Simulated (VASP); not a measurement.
All values below come from r2SCAN meta-GGA, VASP's PBE PAW potentials (set 64) (plane waves; VASP).

Input for VASP

**POSCAR**
```
PbO2
4.9904560
  0.9999999372   0.0000000000   0.0000000000
  0.0000000000   0.9999999372   0.0000000000
  0.0000000000   0.0000000000   0.6842814433
Pb O
2 4
Cart
  0.0000000000   0.0000000000   0.0000000000
  0.4999999686   0.4999999686   0.3421407217
  0.3072704963   0.3072704963   0.0000000000
  0.8072704649   0.1927294723   0.3421407217
  0.1927294723   0.8072704649   0.3421407217
  0.6927294409   0.6927294409   0.6842814433
```

**INCAR**
```
# general
SYSTEM   =  PbO2
PREC     =  Accurate
ENCUT    =  520
LREAL    =  F
LASPH    =  T

# electronic loop
EDIFF    =  1E-7
NELM     =  100   # most electronic steps
ALGO     =  Normal   # blocked Davidson
LMAXMIX  =  4
LMIXTAU  =  T

# smearing
ISMEAR   =  -5

# functional
METAGGA  =  R2SCAN

# ions
ISIF     =  2   # forces and stress, cell fixed

# output
LWAVE    =  F
LCHARG   =  F
LORBIT   =  11   # lm-projected
NEDOS    =  601

# other
LEFG     =  T
```

KPOINTS_OPT:
```
k-points along high-symmetry lines
6
Line-mode
Reciprocal
  0.000000   0.000000   0.000000 ! GAMMA
  0.000000   0.500000   0.000000 ! X

  0.000000   0.500000   0.000000 ! X
  0.500000   0.500000   0.000000 ! M

  0.500000   0.500000   0.000000 ! M
  0.000000   0.000000   0.000000 ! GAMMA

  0.000000   0.000000   0.000000 ! GAMMA
  0.000000   0.000000   0.500000 ! Z

  0.000000   0.000000   0.500000 ! Z
  0.000000   0.500000   0.500000 ! R

  0.000000   0.500000   0.500000 ! R
  0.500000   0.500000   0.500000 ! A

  0.500000   0.500000   0.500000 ! A
  0.000000   0.000000   0.500000 ! Z

  0.000000   0.500000   0.000000 ! X
  0.000000   0.500000   0.500000 ! R

  0.500000   0.500000   0.000000 ! M
  0.500000   0.500000   0.500000 ! A
```

KPOINTS:
```
Regular mesh
0
gamma
 5 5 7
```

POTCAR, in this order: Pb_d O (PBE.64 set). Program: vasp_std.

The run wrote:

File OSZICAR:
```
       N       E                     dE             d eps       ncg     rms          rms(c)
DAV:   1     0.582052155276E+03    0.58205E+03   -0.26752E+04  1488   0.207E+03
DAV:   2    -0.623646392523E+02   -0.64442E+03   -0.62410E+03  1614   0.564E+02
DAV:   3    -0.159403983601E+03   -0.97039E+02   -0.95608E+02  1962   0.238E+02
DAV:   4    -0.163326963314E+03   -0.39230E+01   -0.39053E+01  1818   0.517E+01
DAV:   5    -0.163495784741E+03   -0.16882E+00   -0.16879E+00  2012   0.101E+01    0.126E+01
DAV:   6    -0.145943378155E+03    0.17552E+02   -0.19374E+01  2231   0.745E+01    0.412E+00
DAV:   7    -0.141113160911E+03    0.48302E+01   -0.24287E+00  1754   0.118E+01    0.266E+00
DAV:   8    -0.148326868800E+03   -0.72137E+01   -0.19851E+00  1886   0.114E+01    0.144E+00
DAV:   9    -0.142120752240E+03    0.62061E+01   -0.75367E-01  1502   0.745E+00    0.582E-01
DAV:  10    -0.142316627161E+03   -0.19587E+00   -0.30755E-01  1684   0.439E+00    0.343E-01
DAV:  11    -0.142262959943E+03    0.53667E-01   -0.20262E-01  1589   0.437E+00    0.184E-01
DAV:  12    -0.142183708842E+03    0.79251E-01   -0.26618E-02  2262   0.203E+00    0.633E-02
DAV:  13    -0.142261457229E+03   -0.77748E-01   -0.32544E-02  1567   0.159E+00    0.729E-02
DAV:  14    -0.142263620107E+03   -0.21629E-02   -0.13333E-03  2002   0.413E-01    0.343E-02
DAV:  15    -0.142263565395E+03    0.54712E-04   -0.18812E-04  1926   0.153E-01    0.224E-02
DAV:  16    -0.142264753548E+03   -0.11882E-02   -0.36299E-04  1607   0.187E-01    0.716E-03
DAV:  17    -0.142264991934E+03   -0.23839E-03   -0.88441E-05  1628   0.897E-02    0.445E-03
DAV:  18    -0.142264989613E+03    0.23215E-05   -0.21928E-06  2139   0.125E-02    0.384E-03
DAV:  19    -0.142264991868E+03   -0.22550E-05   -0.35061E-07  1518   0.683E-03    0.322E-03
DAV:  20    -0.142264991969E+03   -0.10123E-06   -0.53067E-06  2074   0.272E-02    0.201E-03
DAV:  21    -0.142264992611E+03   -0.64178E-06   -0.32053E-07  1356   0.765E-03    0.146E-03
DAV:  22    -0.142264992521E+03    0.89482E-07   -0.21558E-07  1325   0.364E-03
   1 F= -.14226499E+03 E0= -.14226499E+03  d E =0.000000E+00
       N       E                     dE             ncg
       N       E                     dE             ncg
       N       E                     dE             ncg
```

### OUTCAR
```
------------------------ aborting loop because EDIFF is reached ----------------------------------------
  FORCE on cell =-STRESS in cart. coord.  units (eV):
  Direction    XX          YY          ZZ          XY          YZ          ZX
  --------------------------------------------------------------------------------------
  Total        0.0382273      0.0382273      0.0180960     -0.0000000      0.0000000      0.0000000
  in kB        0.7201602      0.7201602      0.3409083     -0.0000000      0.0000000      0.0000000
  external PRESSURE =       0.5937429 kB  Pullay stress =       0.0000000 kB
  volume of cell :       85.05
      direct lattice vectors                 reciprocal lattice vectors
     4.990455686  0.000000000  0.000000000     0.200382503  0.000000000  0.000000000
     0.000000000  4.990455686  0.000000000     0.000000000  0.200382503  0.000000000
     0.000000000  0.000000000  3.414876435     0.000000000  0.000000000  0.292836364
 POSITION                                       TOTAL-FORCE (eV/Angst)
 -----------------------------------------------------------------------------------
      0.00000      0.00000      0.00000         0.000000      0.000000     -0.000000
      2.49523      2.49523      1.70744         0.000000      0.000000     -0.000000
      1.53342      1.53342      0.00000        -0.001952     -0.001952      0.000000
      4.02865      0.96181      1.70744        -0.001952      0.001952     -0.000000
      0.96181      4.02865      1.70744         0.001952     -0.001952      0.000000
      3.45704      3.45704      0.00000         0.001952      0.001952     -0.000000
 -----------------------------------------------------------------------------------
    total drift:                                0.000000      0.000000      0.000000
  FREE ENERGIE OF THE ION-ELECTRON SYSTEM (eV)
  ---------------------------------------------------
  free  energy   TOTEN  =      -142.2649925213 eV

  energy  without entropy=     -142.2649925213  energy(sigma->0) =     -142.26499252

 total charge

# of ion       s       p       d       tot
------------------------------------------
    1        0.998   0.768  10.032  11.797
    2        0.998   0.768  10.032  11.797
    3        1.580   3.417   0.000   4.997
    4        1.580   3.417   0.000   4.997
    5        1.580   3.417   0.000   4.997
    6        1.580   3.417   0.000   4.997
--------------------------------------------------
tot          8.316  15.203  20.063  43.582

 Electric field gradients after diagonalization (V/A^2)
 (convention: |V_zz| > |V_xx| > |V_yy|)
----------------------------------------------------------------------
 ion       V_xx      V_yy      V_zz     asymmetry (V_yy - V_xx)/ V_zz
----------------------------------------------------------------------
   1    -112.234   -17.057   129.292       0.736
   2    -112.234   -17.057   129.292       0.736
   3      76.445    53.595  -130.040       0.176
   4      76.445    53.595  -130.040       0.176
   5      76.445    53.595  -130.040       0.176
   6      76.445    53.595  -130.040       0.176
```
(Selected blocks of OUTCAR.)

File OUTCAR:
```
 val. band max:        3.6859534612   @ k =   0.0000   0.0000   0.1429

 cond. band min:       3.8178210813   @ k =   0.0000   0.0000   0.0000


 Fermi energy:         3.7329714795

 k-point     1 :       0.0000    0.0000    0.0000
  band No.  band energies     occupation
      1     -15.3663      2.00000
      2     -15.2178      2.00000
      3     -13.7012      2.00000
      4     -13.7012      2.00000
      5     -12.1772      2.00000
      6     -11.9424      2.00000
      7     -11.9411      2.00000
      8     -11.9411      2.00000
      9     -11.7379      2.00000
     10     -11.6376      2.00000
     11     -11.5905      2.00000
     12     -11.5557      2.00000
     13     -11.5557      2.00000
     14      -9.6062      2.00000
     15      -4.2638      2.00000
     16       0.4338      2.00000
     17       0.5125      2.00000
     18       0.5125      2.00000
     19       1.6498      2.00000
     20       2.0476      2.00000
     21       2.1534      2.00000
     22       3.1669      2.00000
     23       3.1669      2.00000
     24       3.2142      2.00000
     25       3.2142      2.00000
     26       3.2509      2.00000
     27       3.8178      0.00000
     28       8.5011      0.00000
     29      10.3000      0.00000
     30      10.3000      0.00000
     31      14.0202      0.00000

 k-point     2 :       0.2000    0.0000    0.0000
  band No.  band energies     occupation
      1     -15.2648      2.00000
      2     -15.1522      2.00000
      3     -13.9527      2.00000
      4     -13.8870      2.00000
      5     -11.9361      2.00000
      6     -11.9358      2.00000
      7     -11.8944      2.00000
      8     -11.8880      2.00000
      9     -11.7208      2.00000
     10     -11.6026      2.00000
     11     -11.5646      2.00000
     12     -11.5623      2.00000
     13     -11.5619      2.00000
     14      -9.7776      2.00000
     15      -4.0094      2.00000
     16      -0.4963      2.00000
     17       0.5770      2.00000
...
```

The band edges printed above are those of the 5×5×7 mesh alone, which misses the true extrema and makes the gap far too large: with the points along the high-symmetry lines included, it is only 0.03 eV (indirect). The path is coarsely sampled too, so even this is only an upper bound: the bands may well touch or overlap between the sampled points, which would make this a semimetal at this level. Unless said otherwise, spin-orbit coupling is left out, though it shifts the bands of the heavy elements here.

The compound is PbO2 in the rutile structure. It was relaxed first.
